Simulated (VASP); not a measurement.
OSZICAR of a VASP run on TiAl:

### OSZICAR
```
...
RMM:   4    -0.100863298385E+03   -0.16005E-04   -0.18639E-04   186   0.459E-02    0.634E-03
RMM:   5    -0.100863309338E+03   -0.10953E-04   -0.12928E-04   157   0.306E-02    0.481E-03
RMM:   6    -0.100863315181E+03   -0.58437E-05   -0.72622E-05   142   0.241E-02
     37 T=   422. E= -.10043047E+03 F= -.10086332E+03 E0= -.10053057E+03  EK= 0.81880E+00 SP= -.12E+01 SK= 0.78E+00
       N       E                     dE             d eps       ncg     rms          rms(c)
DAV:   1    -0.100906029745E+03   -0.42720E-01   -0.64653E-03   208   0.312E+00    0.151E-02
RMM:   2    -0.100906245888E+03   -0.21614E-03   -0.22082E-03   205   0.194E-01    0.136E-02
RMM:   3    -0.100906286921E+03   -0.41033E-04   -0.48570E-04   198   0.830E-02    0.752E-03
RMM:   4    -0.100906301512E+03   -0.14590E-04   -0.16894E-04   182   0.436E-02    0.537E-03
RMM:   5    -0.100906310447E+03   -0.89359E-05   -0.10832E-04   156   0.276E-02    0.462E-03
RMM:   6    -0.100906314842E+03   -0.43944E-05   -0.55409E-05   146   0.219E-02
     38 T=   464. E= -.10043045E+03 F= -.10090631E+03 E0= -.10057443E+03  EK= 0.89984E+00 SP= -.13E+01 SK= 0.85E+00
       N       E                     dE             d eps       ncg     rms          rms(c)
DAV:   1    -0.100953239629E+03   -0.46929E-01   -0.39455E-03   192   0.330E+00    0.177E-02
RMM:   2    -0.100953813194E+03   -0.57357E-03   -0.58158E-03   203   0.270E-01    0.158E-02
RMM:   3    -0.100953873289E+03   -0.60095E-04   -0.69926E-04   196   0.932E-02    0.109E-02
RMM:   4    -0.100953891538E+03   -0.18249E-04   -0.22244E-04   193   0.511E-02    0.754E-03
RMM:   5    -0.100953901447E+03   -0.99086E-05   -0.12856E-04   168   0.313E-02    0.538E-03
RMM:   6    -0.100953907692E+03   -0.62454E-05   -0.77071E-05   146   0.246E-02
     39 T=   511. E= -.10043047E+03 F= -.10095391E+03 E0= -.10062271E+03  EK= 0.99090E+00 SP= -.14E+01 SK= 0.91E+00
       N       E                     dE             d eps       ncg     rms          rms(c)
DAV:   1    -0.101004258159E+03   -0.50357E-01   -0.11762E-02   208   0.349E+00    0.176E-02
RMM:   2    -0.101004533170E+03   -0.27501E-03   -0.28166E-03   206   0.220E-01    0.140E-02
RMM:   3    -0.101004592438E+03   -0.59268E-04   -0.66662E-04   202   0.988E-02    0.100E-02
RMM:   4    -0.101004612488E+03   -0.20050E-04   -0.23208E-04   199   0.513E-02    0.726E-03
RMM:   5    -0.101004626029E+03   -0.13541E-04   -0.15481E-04   162   0.309E-02    0.610E-03
RMM:   6    -0.101004632979E+03   -0.69502E-05   -0.82499E-05   149   0.245E-02
     40 T=   563. E= -.10043055E+03 F= -.10100463E+03 E0= -.10067393E+03  EK= 0.10911E+01 SP= -.15E+01 SK= 0.97E+00
       N       E                     dE             d eps       ncg     rms          rms(c)
DAV:   1    -0.101056529991E+03   -0.51904E-01   -0.57119E-03   224   0.371E+00    0.161E-02
RMM:   2    -0.101056798316E+03   -0.26833E-03   -0.27180E-03   203   0.211E-01    0.157E-02
RMM:   3    -0.101056845114E+03   -0.46798E-04   -0.54876E-04   201   0.839E-02    0.887E-03
RMM:   4    -0.101056860413E+03   -0.15299E-04   -0.17876E-04   191   0.456E-02    0.592E-03
RMM:   5    -0.101056871358E+03   -0.10945E-04   -0.12332E-04   147   0.284E-02    0.529E-03
RMM:   6    -0.101056875866E+03   -0.45072E-05   -0.59454E-05   149   0.230E-02
     41 T=   619. E= -.10043056E+03 F= -.10105688E+03 E0= -.10072648E+03  EK= 0.11996E+01 SP= -.16E+01 SK= 0.10E+01
       N       E                     dE             d eps       ncg     rms          rms(c)
DAV:   1    -0.101108809863E+03   -0.51939E-01   -0.91528E-03   208   0.392E+00    0.165E-02
RMM:   2    -0.101109098391E+03   -0.28853E-03   -0.29226E-03   206   0.223E-01    0.202E-02
RMM:   3    -0.101109157748E+03   -0.59357E-04   -0.69576E-04   201   0.998E-02    0.870E-03
RMM:   4    -0.101109179365E+03   -0.21618E-04   -0.24264E-04   190   0.539E-02    0.651E-03
RMM:   5    -0.101109192137E+03   -0.12772E-04   -0.15523E-04   170   0.346E-02    0.567E-03
RMM:   6    -0.101109200019E+03   -0.78823E-05   -0.95663E-05   149   0.270E-02
     42 T=   678. E= -.10043064E+03 F= -.10110920E+03 E0= -.10077891E+03  EK= 0.13153E+01 SP= -.17E+01 SK= 0.11E+01
       N       E                     dE             d eps       ncg     rms          rms(c)
DAV:   1    -0.101159465466E+03   -0.50273E-01   -0.90239E-03   208   0.416E+00    0.127E-02
RMM:   2    -0.101159700681E+03   -0.23521E-03   -0.23935E-03   201   0.200E-01    0.111E-02
RMM:   3    -0.101159755913E+03   -0.55232E-04   -0.62232E-04   212   0.903E-02    0.680E-03
RMM:   4    -0.101159770814E+03   -0.14902E-04   -0.17940E-04   185   0.454E-02    0.511E-03
RMM:   5    -0.101159783342E+03   -0.12527E-04   -0.14406E-04   169   0.308E-02    0.492E-03
RMM:   6    -0.101159789030E+03   -0.56882E-05   -0.73989E-05   133   0.239E-02
     43 T=   741. E= -.10043072E+03 F= -.10115979E+03 E0= -.10082938E+03  EK= 0.14369E+01 SP= -.18E+01 SK= 0.11E+01
       N       E                     dE             d eps       ncg     rms          rms(c)
DAV:   1    -0.101206492759E+03   -0.46709E-01   -0.10396E-02   208   0.439E+00    0.162E-02
RMM:   2    -0.101206814179E+03   -0.32142E-03   -0.32664E-03   207   0.235E-01    0.193E-02
RMM:   3    -0.101206874944E+03   -0.60765E-04   -0.74091E-04   204   0.101E-01    0.895E-03
RMM:   4    -0.101206896881E+03   -0.21937E-04   -0.24958E-04   192   0.518E-02    0.738E-03
RMM:   5    -0.101206907527E+03   -0.10645E-04   -0.14129E-04   165   0.316E-02    0.677E-03
RMM:   6    -0.101206912318E+03   -0.47914E-05   -0.60828E-05   146   0.237E-02
     44 T=   806. E= -.10043082E+03 F= -.10120691E+03 E0= -.10087616E+03  EK= 0.15631E+01 SP= -.20E+01 SK= 0.12E+01
       N       E                     dE             d eps       ncg     rms          rms(c)
DAV:   1    -0.101248083503E+03   -0.41176E-01   -0.86311E-03   216   0.458E+00    0.218E-02
RMM:   2    -0.101248768921E+03   -0.68542E-03   -0.69604E-03   205   0.340E-01    0.211E-02
RMM:   3    -0.101248859933E+03   -0.91012E-04   -0.10602E-03   197   0.120E-01    0.116E-02
RMM:   4    -0.101248891989E+03   -0.32055E-04   -0.36609E-04   199   0.662E-02    0.878E-03
RMM:   5    -0.101248912463E+03   -0.20474E-04   -0.22796E-04   167   0.395E-02    0.765E-03
RMM:   6    -0.101248921648E+03   -0.91856E-05   -0.11015E-04   153   0.281E-02    0.593E-03
RMM:   7    -0.101248929198E+03   -0.75498E-05   -0.88161E-05   146   0.228E-02
     45 T=   873. E= -.10043096E+03 F= -.10124893E+03 E0= -.10091756E+03  EK= 0.16924E+01 SP= -.21E+01 SK= 0.12E+01
       N       E                     dE             d eps       ncg     rms          rms(c)
DAV:   1    -0.101283694102E+03   -0.34772E-01   -0.12263E-02   216   0.479E+00    0.213E-02
RMM:   2    -0.101284161211E+03   -0.46711E-03   -0.47113E-03   201   0.286E-01    0.261E-02
RMM:   3    -0.101284225142E+03   -0.63932E-04   -0.87421E-04   207   0.117E-01    0.106E-02
RMM:   4    -0.101284251461E+03   -0.26319E-04   -0.30322E-04   206   0.622E-02    0.723E-03
RMM:   5    -0.101284266608E+03   -0.15147E-04   -0.17305E-04   165   0.363E-02    0.623E-03
RMM:   6    -0.101284274192E+03   -0.75838E-05   -0.98016E-05   152   0.277E-02
     46 T=   940. E= -.10043115E+03 F= -.10128427E+03 E0= -.10095203E+03  EK= 0.18233E+01 SP= -.22E+01 SK= 0.12E+01
       N       E                     dE             d eps       ncg     rms          rms(c)
DAV:   1    -0.101310749816E+03   -0.26483E-01   -0.13510E-02   208   0.502E+00    0.183E-02
RMM:   2    -0.101311250792E+03   -0.50098E-03   -0.50870E-03   206   0.284E-01    0.144E-02
RMM:   3    -0.101311336723E+03   -0.85930E-04   -0.97674E-04   215   0.120E-01    0.104E-02
RMM:   4    -0.101311363824E+03   -0.27101E-04   -0.31104E-04   209   0.632E-02    0.738E-03
RMM:   5    -0.101311382008E+03   -0.18184E-04   -0.19981E-04   181   0.402E-02    0.681E-03
RMM:   6    -0.101311391751E+03   -0.97434E-05   -0.11739E-04   165   0.301E-02    0.491E-03
RMM:   7    -0.101311398882E+03   -0.71313E-05   -0.86968E-05   150   0.252E-02
     47 T=  1008. E= -.10043131E+03 F= -.10131140E+03 E0= -.10097792E+03  EK= 0.19544E+01 SP= -.23E+01 SK= 0.13E+01
       N       E                     dE             d eps       ncg     rms          rms(c)
DAV:   1    -0.101328441647E+03   -0.17050E-01   -0.74523E-03   192   0.518E+00    0.223E-02
RMM:   2    -0.101328974393E+03   -0.53275E-03   -0.54773E-03   206   0.296E-01    0.143E-02
RMM:   3    -0.101329049124E+03   -0.74731E-04   -0.83824E-04   200   0.108E-01    0.116E-02
RMM:   4    -0.101329077213E+03   -0.28089E-04   -0.32053E-04   198   0.608E-02    0.829E-03
RMM:   5    -0.101329093851E+03   -0.16638E-04   -0.19613E-04   167   0.350E-02    0.722E-03
RMM:   6    -0.101329101296E+03   -0.74453E-05   -0.90593E-05   144   0.256E-02
     48 T=  1075. E= -.10043144E+03 F= -.10132910E+03 E0= -.10099405E+03  EK= 0.20841E+01 SP= -.25E+01 SK= 0.13E+01
       N       E                     dE             d eps       ncg     rms          rms(c)
DAV:   1    -0.101335492766E+03   -0.63989E-02   -0.13496E-02   208   0.536E+00    0.216E-02
RMM:   2    -0.101336045497E+03   -0.55273E-03   -0.56673E-03   204   0.300E-01    0.205E-02
RMM:   3    -0.101336122615E+03   -0.77117E-04   -0.96578E-04   206   0.122E-01    0.137E-02
RMM:   4    -0.101336148646E+03   -0.26032E-04   -0.31826E-04   206   0.634E-02    0.113E-02
RMM:   5    -0.101336161572E+03   -0.12926E-04   -0.16758E-04   169   0.366E-02    0.751E-03
RMM:   6    -0.101336169303E+03   -0.77304E-05   -0.94245E-05   155   0.265E-02
     49 T=  1140. E= -.10043151E+03 F= -.10133617E+03 E0= -.10099911E+03  EK= 0.22110E+01 SP= -.26E+01 SK= 0.13E+01
       N       E                     dE             d eps       ncg     rms          rms(c)
DAV:   1    -0.101330812629E+03    0.53489E-02   -0.14072E-02   208   0.554E+00    0.183E-02
RMM:   2    -0.101331288913E+03   -0.47628E-03   -0.48421E-03   204   0.281E-01    0.161E-02
RMM:   3    -0.101331372450E+03   -0.83537E-04   -0.95351E-04   207   0.115E-01    0.127E-02
RMM:   4    -0.101331395200E+03   -0.22750E-04   -0.26796E-04   210   0.582E-02    0.862E-03
RMM:   5    -0.101331412563E+03   -0.17363E-04   -0.19510E-04   169   0.341E-02    0.734E-03
RMM:   6    -0.101331419140E+03   -0.65771E-05   -0.90244E-05   161   0.272E-02
     50 T=  1203. E= -.10043166E+03 F= -.10133142E+03 E0= -.10099195E+03  EK= 0.23333E+01 SP= -.27E+01 SK= 0.13E+01
```

### Question
Which electronic solver shows in the log?

### Answer
Each ionic step shown in full opens with blocked Davidson (DAV) and goes on with RMM-DIIS (RMM). The INCAR had ALGO = Fast.

### Question
Can the final energy be trusted as converged?

### Answer
Only electronically: the SCF loops met EDIFF = 1E-5 within NELM = 100 (PBE GGA, plane waves, VASP's PBE PAW potentials (set 64)). This is molecular dynamics that ended at its set 50 steps, so the final energy belongs to one moving snapshot, not to a relaxed or equilibrated state. With 16 atoms and the Γ point alone, it isn't converged in k-points either.

The cell is a supercell, built from TiAl (L1_0). Its lattice is the typed one, not relaxed at this level.
